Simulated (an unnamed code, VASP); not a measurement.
# ZnF2 (1T-ZnF2 bilayer, AA): VASP beside the unnamed code

Wanted: the spread between two codes on one cell, functional and k mesh. Of the first pair: The structure shown is the start of the unnamed-code relaxation below; VASP solves that cell, so the two are compared at the walk's first step.

Main program and level: unnamed code; plane waves, with VASP 6.6.1 beside it; PBE with D3(BJ).

**1. The structure**

The cell holds 6 atoms: 4 F and 2 Zn. Its edges and angles: a = 2.439 Å, b = 2.439 Å, c = 37.499 Å, α = 90.0°, β = 90.0°, γ = 120.0°. Vacuum lies along c. The height across the vacuum is the one that the program set for its solve, not the one typed.

**2. The unnamed code: relaxation, PBE with D3(BJ)**

The unnamed code runs on its default PAW (the set named soft_2) files.

The two programs are compared at the cell with which this relaxation starts, whose forces are those of its first step.

Input file input.yaml:

```yaml
crystal:
  lattice:
    - [2.438894, 0.0, 0.0]
    - [-1.219447, 2.1121441611, 0.0]
    - [0.0, 0.0, 24.8497303064]
  atoms:
    - { symbol: F, position: [0.6666666667, 0.3333333333, 0.3621769689] }
    - { symbol: Zn, position: [0.0, 0.0, 0.4039252118] }
    - { symbol: F, position: [0.3333333333, 0.6666666667, 0.4456734547] }
    - { symbol: F, position: [0.6666666667, 0.3333333333, 0.5543265453] }
    - { symbol: Zn, position: [0.0, 0.0, 0.5960747882] }
    - { symbol: F, position: [0.3333333333, 0.6666666667, 0.6378230311] }
  periodic: [true, true, false]
kpoints:
  mp_grid: { grid: [15, 15, 1] }
hamiltonian:
  xc: pbe
  dispersion: d3bj
scf:
  occupations: { method: fermi_dirac, width: 0.05 }
relax:
  f_tol: 0.01
  max_steps: 90
  cell: {}
```

On the command line:

```sh
$ dft run input.yaml --threads 2 --pin off --max-ram 4096MiB --backend cpu --events-out ev --progress --plain --runs-dir out
```

Numbers of over 12 decimals in the logs are rounded to 6 here.

What it wrote:

```text
Warning: crystal.periodic: the lattice vector that does not repeat stood 0.000° off the slab's normal, 24.850 Å along it as the deck builds it. The run solves the slab on a vector along the normal, 37.499 Å long, with every atom where it was (on the deck's vector they left 18.00 Å outside them, and the widest stretch free of ions among them is 2.70 Å). A fractional position that the run reports is one of the run's ce [...]
crystal.periodic: the lattice vector that does not repeat stood 0.000° off the slab's normal, 24.850 Å along it as the deck builds it. The run solves the slab on a vector along the normal, 37.499 Å long, with every atom where it was (on the deck's vector they left 18.00 Å outside them, and the widest stretch free of ions among them is 2.70 Å). A fractional position that the run reports is one of the run's cell, which [...]
Engine: dft, x86_64-unknown-linux-gnu
Pseudopotentials: kind: paw
Pseudopotential: F, paw, valence charge 7, recommended cutoff 420 eV (normal), F.paw
Pseudopotential: Zn, paw, valence charge 12, recommended cutoff 420 eV (normal), Zn.paw
Functional definition: PBE
  parameter kappa = 0.804
  parameter beta = 0.066725
  exchange = pbe_x(kappa = kappa, mu = beta*pi^2/3)
  correlation = pbe_c(beta = beta)
Crystal: 6 atoms, lattice volume = 193.171 Å³
Basis set: ecut = 420 eV, 3671 PW (Γ), exchange–correlation on 36×36×512 points (8 copies of the dense FFT grid, shifted against one another)
Bands: 32, of which v1, the nominal top of the filled ones, is band 26 counted from 1 (25 counted from 0)
Symmetry: 12 space group operations
Space group: P-3m1 (ITA 164), of the structure as read, at distance tolerance 5.8e-5 Å
k-points: 27 of 225
Non-local potential: F, projectors of the file, l = 0: 2, l = 1: 2, l = 2: 1
Non-local potential: Zn, projectors of the file, l = 0: 2, l = 1: 2, l = 2: 3, l = 3: 1
PAW form: soft (Blöchl's): semilocal exchange-correlation on the pseudo side does not see the compensation charge
PAW one-centre angular grid: F, 110 points (default); XC on 64 Gauss nodes
PAW one-centre angular grid: Zn, 590 points (default); XC on 64 Gauss nodes
Initial density: superposition of atomic densities (neutral atoms: chi_scale 0, normalization atom), corrected by the library's trained network
Initial wavefunctions: pseudopotential atomic-orbital guess
Functional: x = pbe(κ = 0.804, μ = 0.219515), c = pbe(β = 0.066725)
[...]
SCF 16 converged in 6 iterations: F = -9874.331435 eV  dr2 = 2.60e-8
relax step  16: F+E_penalty+E_count = -9874.33143544 eV  Δ(F+E_penalty+E_count) = -1.436e-3 eV  max|allowed force component| = 1.149e-3 eV/Å  Δτ_max = 0.0129 Å  P = -0.005 N/m  Ω = 323.681 Å³  energy of the carried Pulay correction = -1.932e-2 eV  fix = [c, alpha, beta]  reactions: c -0.000 N/m  (6 SCF iters, dr2 threshold 1.01e-7 eV, accepted)
[...]
relax step  17: F+E_penalty+E_count = -9874.35246047 eV  Δ(F+E_penalty+E_count) = -2.103e-2 eV  max|allowed force component| = 2.988e-3 eV/Å  Δτ_max = 0.0000 Å  P = +0.185 N/m  Ω = 323.681 Å³  fix = [c, alpha, beta]  reactions: c +0.000 N/m  stress off target by 1.85e-1 N/m on what of the cell is left free  SCF on the basis re-selected at this cell (its energy is not comparable with the rows above)  (9 SCF iters)
[...]
relax step  18: F+E_penalty+E_count = -9874.35171672 eV  Δ(F+E_penalty+E_count) = +7.438e-4 eV  max|allowed force component| = 3.789e-4 eV/Å  Δτ_max = 0.0022 Å  P = +0.012 N/m  Ω = 324.408 Å³  energy of the carried Pulay correction = -8.698e-4 eV  fix = [c, alpha, beta]  reactions: c +0.000 N/m  (5 SCF iters, dr2 threshold 3.00e-8 eV, accepted)
[...]
relax step  19: F+E_penalty+E_count = -9874.35261812 eV  Δ(F+E_penalty+E_count) = -9.014e-4 eV  max|allowed force component| = 3.136e-4 eV/Å  Δτ_max = 0.0000 Å  P = +0.019 N/m  Ω = 324.408 Å³  fix = [c, alpha, beta]  reactions: c +0.000 N/m  stress off target by 1.88e-2 N/m on what of the cell is left free  SCF on the basis re-selected at this cell (its energy is not comparable with the rows above)  (6 SCF iters)
basis re-selected at this cell: Δ(F+E_penalty+E_count) = -9.014e-4 eV, ΔP = +0.007 N/m vs the last step (what re-selecting the basis moved, of the pressure what is left beyond the Pulay correction that the steps carried, after the strain that the cell walked since its last selection, with what the two solves' SCF thresholds leave and, on support functions, any second-order correction that the steps lacked; it is no m [...]
SCF converged after 6 iterations
Free energy (F): -9874.352618 eV
Harris-Foulkes:  -9874.352618 eV  (|F-HF|=1.47e-7)
Internal energy: -9874.352618 eV  (E = F + TS)
E sigma→0 (E₀):  -9874.352618 eV
Fermi energy:    -6.819352 eV
--- Per-component energies (eV) ---
  E_band       = -743.107721
  E_kinetic    = 1085.296360
  E_local      = -194043.189667  (includes V_loc(G=0)·N_el)
  E_nonlocal   = 1542.281920
  E_hartree    = 96134.165851
  E_xc         = -588.219986
  E_vxc        = -506.341812  (∫ρ·V_xc dr)
  E_paw        = -4476.233510  (= ΣΔE_a)
  E_vpaw       = -1089.493222  (= ΣTr[D̂ρ^β])
  E_aug_tail   = 0.007326  (compensation charges beyond the density's cutoff)
  E_ewald      = 90472.123216
  E_disp       = -0.584129  (pairwise vdW)
  E_smearing   = -0.000000  (= −TS)
  E_closure    = 0.000000  (closes the sum)
  Σ components = -9874.352618   (vs F -9874.352618, Δ=0.00e0)
--- Forces (eV/Å), atoms counted from 1 ---
  atom   1  F      0.00000000     0.00000000     0.00018898
  atom   2  Zn     0.00000000     0.00000000     0.00011799
  atom   3  F     -0.00000000    -0.00000000     0.00031365
  atom   4  F      0.00000000     0.00000000    -0.00031365
  atom   5  Zn     0.00000000    -0.00000000    -0.00011799
  atom   6  F      0.00000000    -0.00000000    -0.00018898
  max |Σ_I F_I| component: 6.98e-18 eV/Å
--- 2D stress c σ (N/m, compression-positive) ---
        0.018813       0.000000      -0.000000
       -0.000000       0.018813      -0.000000
       -0.000000      -0.000000       0.000000
  P = ½ c Tr σ = 0.0188 N/m
--- Relaxed structure (15 steps of the walk, 15 accepted, 4 SCFs on fresh bases) ---
  F+E_penalty+E_count = -9874.35261812 eV   max|allowed force component| = 3.136e-4 eV/Å   (the final SCF, on the basis selected at the relaxed cell)
  cell:  # Å, volume = 324.4075 Å³
    - [3.160586, 0.0, 0]
    - [-1.580293, 2.737148, 0]
    - [0, 0, 37.499461]
  atoms:
    - { symbol: F, position: [0.666667, 0.333333, 0.245592] }
    - { symbol: Zn, position: [0, 0, 0.271870] }
    - { symbol: F, position: [0.333333, 0.666667, 0.297994] }
    - { symbol: F, position: [0.666667, 0.333333, 0.364675] }
    - { symbol: Zn, position: [0, 0, 0.390799] }
    - { symbol: F, position: [0.333333, 0.666667, 0.417077] }
```

Wall time 5.7 min (2 threads of AMD EPYC 7571, shared host); peak memory 0.77 GiB.

**3. VASP: single point, PBE with D3(BJ), start cell, pair 1**

The same cell, functional, mesh and smearing now go to VASP, with its own data sets.

Lines of VASP's logs that name or quote its potential files are left out.

Input file INCAR:

```
SYSTEM = ZnF2
PREC = Accurate
ENCUT = 520
EDIFF = 1E-06
NELM = 120
ISMEAR = -1
SIGMA = 0.05
LREAL = .FALSE.
ALGO = Normal
GGA = PE
IVDW = 12
NBANDS = 32
LORBIT = 11
LWAVE = .FALSE.
LCHARG = .FALSE.
ISIF = 2
LDIPOL = .TRUE.
IDIPOL = 3
DIPOL = 0.5 0.5 0.331
LVHAR = .TRUE.
LASPH = .TRUE.
GGA_COMPAT = .FALSE.
EFERMI = MIDGAP
NELMDL = -8
KPAR = 2
```

Input file POSCAR:

```
ZnF2
1.0
    2.4388940000      0.0000000000      0.0000000000
   -1.2194470000      2.1121440000      0.0000000000
    0.0000000000      0.0000000000     37.4994610000
F Zn
4 2
Direct
    0.6666666667      0.3333333333      0.2400034496
    0.3333333333      0.6666666667      0.2953339783
    0.6666666667      0.3333333333      0.3673350132
    0.3333333333      0.6666666667      0.4226655418
    0.0000000000      0.0000000000      0.2676687273
    0.0000000000      0.0000000000      0.3950002908
```

Input file KPOINTS:

```
Automatic mesh
0
Gamma
15 15 1
0 0 0
```

Potentials, in the order of the species: F and Zn (PBE family, release 64).

On the command line:

```sh
$ mpirun -np 2 vasp_std
```

What it wrote:

```text
[banner, memory and clock lines left out]
running    2 mpi-ranks, on    1 nodes
 distrk:  each k-point on    1 cores,    2 groups
 distr:  one band on    1 cores,    1 groups

 POSCAR found type information on POSCAR F Zn
 POSCAR found :  2 types and       6 ions
 LDA part: xc-table for (Slater+PW92), standard interpolation
 POSCAR, INCAR and KPOINTS ok, starting setup
 FFT: planning ... GRIDC
 FFT: planning ... GRID_SOFT
 FFT: planning ... GRID
 WAVECAR not read
 entering main loop
       N       E                     dE             d eps       ncg     rms          rms(c)
DAV:   1     0.629614229672E+03    0.62961E+03   -0.25554E+04  1744   0.162E+03
DAV:   2     0.658235217054E+02   -0.56379E+03   -0.53772E+03  2280   0.436E+02
DAV:   3    -0.120174764694E+02   -0.77841E+02   -0.77709E+02  1976   0.192E+02
DAV:   4    -0.137010412984E+02   -0.16836E+01   -0.16803E+01  2152   0.319E+01
DAV:   5    -0.137202890455E+02   -0.19248E-01   -0.19247E-01  1920   0.318E+00
DAV:   6    -0.137206172915E+02   -0.32825E-03   -0.32824E-03  2080   0.395E-01
DAV:   7    -0.137206253128E+02   -0.80213E-05   -0.80212E-05  2048   0.571E-02
DAV:   8    -0.137206255536E+02   -0.24079E-06   -0.24093E-06  1728   0.902E-03    0.433E+01
DAV:   9    -0.105284434092E+02    0.31922E+01   -0.87696E+00  2752   0.410E+01    0.288E+01
DAV:  10    -0.107127916650E+02   -0.18435E+00   -0.46196E+00  2032   0.157E+01    0.359E+00
DAV:  11    -0.105340159787E+02    0.17878E+00   -0.92443E-01  2528   0.104E+01    0.598E-01
DAV:  12    -0.105387902583E+02   -0.47743E-02   -0.15670E-01  2064   0.110E+01    0.262E-01
DAV:  13    -0.105380249122E+02    0.76535E-03   -0.24221E-02  2144   0.395E+00    0.123E-01
DAV:  14    -0.105384362568E+02   -0.41134E-03   -0.28659E-03  2112   0.403E-01    0.491E-02
DAV:  15    -0.105384593056E+02   -0.23049E-04   -0.24113E-04  1984   0.492E-01    0.117E-02
DAV:  16    -0.105384819616E+02   -0.22656E-04   -0.37881E-05  2408   0.191E-01    0.120E-02
DAV:  17    -0.105384882046E+02   -0.62430E-05   -0.64070E-06  2136   0.503E-02    0.410E-03
DAV:  18    -0.105384914740E+02   -0.32693E-05   -0.15708E-06  1368   0.120E-02    0.315E-03
DAV:  19    -0.105385030617E+02   -0.11588E-04   -0.66398E-07  1320   0.122E-02    0.265E-03
DAV:  20    -0.105385063737E+02   -0.33121E-05   -0.12614E-06  1432   0.355E-02    0.114E-03
DAV:  21    -0.105385128858E+02   -0.65121E-05   -0.14416E-07  1312   0.972E-03    0.205E-03
DAV:  22    -0.105385166925E+02   -0.38067E-05   -0.17480E-07  1360   0.828E-03    0.646E-04
DAV:  23    -0.105385179304E+02   -0.12378E-05   -0.65621E-08  1376   0.565E-03    0.893E-04
DAV:  24    -0.105385184473E+02   -0.51695E-06   -0.63408E-08  1400   0.214E-03
   1 F= -.11498453E+02 E0= -.11498453E+02  d E =0.000000E+00
```

[end of part 1 of 2]

[Lines on the potential files, build, host, timing and source positions are cut from VASP's logs without a mark.]

[Logs are printed without paths, hosts, clocks, repeated set-up lines and the standing remarks that a program may print on its own settings, such as how far it seeks lower states.]

[Hosts, paths, dates, database ids (printed as entryN), source tags and the programs' standing remarks are cut or masked in the printed files.]

[VASP runs that did not converge can be left out without a line of their own.]
